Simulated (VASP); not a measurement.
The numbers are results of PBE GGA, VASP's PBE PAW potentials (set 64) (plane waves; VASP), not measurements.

VASP input:

### INCAR
```
ALGO = Exact
EDIFF = 1E-8
ENCUT = 500
GGA = PE
ISMEAR = 0
LASPH = .TRUE.
LCHARG = .FALSE.
LOPTICS = .TRUE.
LREAL = .FALSE.
LWAVE = .TRUE.
NBANDS = 160
NELM = 1
PREC = Normal
SIGMA = 0.01
SYSTEM = KF
```

File POSCAR:
```
KF
1
    0.0000000000     2.6750000000     2.6750000000
    2.6750000000     0.0000000000     2.6750000000
    2.6750000000     2.6750000000     0.0000000000
K F
1 1
Direct
  0.0000000000   0.0000000000   0.0000000000
  0.5000000000   0.5000000000   0.5000000000
```

KPOINTS:
```
Automatic mesh
0
Gamma
4 4 4
0 0 0
```

POTCAR, in this order: K_sv_GW F_GW_new (PBE.64 set). Program: vasp_std. Read from the step before: WAVECAR.

Output of the run:

OSZICAR:
```
       N       E                     dE             d eps       ncg     rms          rms(c)
DIA:   1    -0.107658262995E+02   -0.10766E+02    0.00000E+00     0   0.000E+00
   1 F= -.10765826E+02 E0= -.10765826E+02  d E =0.000000E+00
 imaginary and real dielectric function
```

File OUTCAR:
```


 plasma frequency squared (from intraband transitions) (eV^2)
  --------------------------------------------------------------------------------------
       0.000       0.000       0.000
       0.000       0.000       0.000
       0.000       0.000       0.000

 plasma frequency squared (from interband transitions, int dw w eps(2)(w)) (eV^2)
  --------------------------------------------------------------------------------------
     514.138       0.000      -0.000      -0.000       0.000       0.000
      -0.000       0.000     514.138       0.000      -0.000       0.000
       0.000      -0.000      -0.000      -0.000     514.138       0.000
```
(Selected blocks of OUTCAR.)

### OUTCAR
```
 val. band max:       -0.4312638544   @ k =   0.0000   0.0000   0.0000

 cond. band min:       5.7244391494   @ k =   0.0000   0.0000   0.0000



 k-point     1 :       0.0000    0.0000    0.0000
  band No.  band energies     occupation
      1     -26.5670      2.00000
      2     -19.0777      2.00000
      3      -9.8198      2.00000
      4      -9.8198      2.00000
      5      -9.8198      2.00000
      6      -0.4313      2.00000
      7      -0.4313      2.00000
      8      -0.4313      2.00000
      9       5.7244      0.00000
     10      10.2322      0.00000
     11      10.2322      0.00000
     12      10.2322      0.00000
     13      11.8555      0.00000
     14      11.8555      0.00000
     15      16.4223      0.00000
     16      23.7672      0.00000
     17      23.7672      0.00000
     18      23.7672      0.00000
     19      23.8089      0.00000
     20      23.8089      0.00000
     21      23.8089      0.00000
     22      26.2155      0.00000
     23      26.2155      0.00000
     24      26.2155      0.00000
     25      28.1205      0.00000
     26      28.1205      0.00000
     27      32.3219      0.00000
     28      37.6990      0.00000
     29      37.6990      0.00000
     30      37.6990      0.00000
     31      39.4348      0.00000
     32      41.0981      0.00000
     33      41.0981      0.00000
     34      43.2480      0.00000
     35      43.2480      0.00000
     36      43.2480      0.00000
     37      51.0347      0.00000
     38      51.0347      0.00000
     39      51.0347      0.00000
     40      51.8445      0.00000
     41      52.1528      0.00000
     42      52.1528      0.00000
     43      52.1528      0.00000
     44      53.3694      0.00000
     45      53.3694      0.00000
     46      53.3694      0.00000
     47      54.8280      0.00000
     48      54.8280      0.00000
     49      54.8280      0.00000
     50      55.5034      0.00000
     51      55.5034      0.00000
     52      55.5034      0.00000
...
```

This step starts from the orbitals of the step before and diagonalises the Hamiltonian once, at fixed density, to get many empty bands.

The compound is KF in the rock salt structure. The cell was not relaxed at this level. The k-mesh is coarse (spacing up to 0.51 per Å, 2π included), so the numbers may not be converged in it.
